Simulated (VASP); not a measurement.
ZnSiP₂ (chalcopyrite) is relaxed at rising pressure, each step from the one before. Symmetry mostly holds the structure type, and other phases were not tried. The mesh follows the cell, and a change of mesh leaves a small step in the series.

```cif
data_P4Si2Zn2
_chemical_formula_sum 'Zn2 Si2 P4'
_space_group_name_H-M_alt 'P 1'
_space_group_IT_number 1
_cell_length_a 6.44728
_cell_length_b 6.44728
_cell_length_c 6.44728
_cell_angle_alpha 130.864
_cell_angle_beta 130.864
_cell_angle_gamma 72.030
loop_
_space_group_symop_operation_xyz
  'x, y, z'
loop_
_atom_site_label
_atom_site_type_symbol
_atom_site_fract_x
_atom_site_fract_y
_atom_site_fract_z
_atom_site_occupancy
Zn1 Zn 0.00000 0.00000 0.00000 1
Zn2 Zn 0.75000 0.25000 0.50000 1
Si1 Si 0.50000 0.50000 0.00000 1
Si2 Si 0.25000 0.75000 0.50000 1
P1 P 0.87500 0.85996 0.48496 1
P2 P 0.14004 0.62500 0.01504 1
P3 P 0.37500 0.39004 0.51504 1
P4 P 0.60996 0.12500 0.98496 1
```

Method: PBEsol GGA, VASP's PBE PAW potentials (set 64) (plane waves; VASP). Settings: 500 eV cut-off, 6×6×6 Γ-centred mesh, Gaussian smearing of 0.050 eV, potentials Zn Si P.

| P (GPa) | V (Å³/atom) | H − H(0) (eV/atom) | space group | gap on the mesh (eV) | k-mesh |
|---|---|---|---|---|---|
| 0 | 18.74 | 0.000 | I-42d | 1.15 | 6×6×6 |
| 5 | 17.87 | 0.570 | I-42d | 1.04 | 6×6×6 |
| 10 | 17.14 | 1.116 | I-42d | 0.94 | 6×6×6 |
| 20 | 16.06 | 2.151 | I-42d | 0.75 | 6×6×6 |
| 30 | ? | ? | I-42d | 0.60 | 6×6×6 |
| 45 | ? | ? | I-42d | 0.39 | 7×7×7 |

Problem. Complete the blanks.

Solution. 
- 30, V (Å³/atom): 15.24
- 30, H − H(0) (eV/atom): 3.127
- 45, V (Å³/atom): 14.30
- 45, H − H(0) (eV/atom): 4.508

Pressures at which the relaxation failed are left out.

The compound is ZnSiP2 in the chalcopyrite structure.
